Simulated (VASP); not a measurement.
Given:

```cif
data_Mg4O4
_chemical_formula_sum 'Mg4 O4'
_space_group_name_H-M_alt 'Fm-3m'
_space_group_IT_number 225
_space_group_name_Hall '-F 4 2 3'
_cell_length_a 4.21000
_cell_length_b 4.21000
_cell_length_c 4.21000
_cell_angle_alpha 90.000
_cell_angle_beta 90.000
_cell_angle_gamma 90.000
loop_
_atom_site_label
_atom_site_type_symbol
_atom_site_symmetry_multiplicity
_atom_site_Wyckoff_symbol
_atom_site_fract_x
_atom_site_fract_y
_atom_site_fract_z
_atom_site_occupancy
Mg1 Mg 4 a 0.00000 0.00000 0.00000 1
O1 O 4 b 0.50000 0.50000 0.50000 1
```
(The calculation used a cell of 2 atoms; values per cell refer to that cell.)

All values below come from Bethe-Salpeter equation (Tamm-Dancoff) on G0W0 levels and PBE orbitals, VASP's PBE PAW potentials (set 64) (plane waves; VASP 6.6.1). Settings: PREC = Normal, 500 eV cut-off, 6×6×6 Γ-centred mesh, Gaussian smearing of 0.010 eV, potentials Mg_sv_GW O_GW_new.

The mesh is coarse, so the spectrum and binding energies are not converged.

The BSE takes 3 valence and 4 conduction bands in the Tamm-Dancoff approximation; the smallest direct G0W0 gap on the mesh is 7.29 eV.

Question: Where does the first bright exciton lie on this mesh?

Answer: At 6.40 eV. Its distance from the direct gap isn't converged on a mesh this coarse and overstates the binding.

```
ħω (eV) | ε₂
     0.00 |  0.00
     0.20 |  0.00
     0.40 |  0.00
     0.60 |  0.00
     0.80 |  0.00
     1.00 |  0.00
     1.20 |  0.01
     1.40 |  0.01
     1.60 |  0.01
     1.80 |  0.01
     2.10 |  0.01
     2.30 |  0.01
     2.50 |  0.01
     2.70 |  0.01
     2.90 |  0.01
     3.10 |  0.02
     3.30 |  0.02
     3.50 |  0.02
     3.70 |  0.02
     3.90 |  0.03
     4.10 |  0.03
     4.30 |  0.03
     4.50 |  0.04
     4.70 |  0.04
     4.90 |  0.05
     5.10 |  0.06
     5.30 |  0.07
     5.50 |  0.10
     5.70 | # 0.14
     5.90 | # 0.23
     6.20 | #### 0.97
     6.40 | ################### 4.42
     6.60 | #### 0.96
     6.80 | ## 0.40
     7.00 | # 0.33
     7.20 | ## 0.39
     7.40 | ### 0.62
     7.60 | ###### 1.43
     7.80 | ############################ 6.63
     8.00 | ############################## 6.99
```

The compound is MgO in the rock salt structure. The cell was not relaxed at this level.
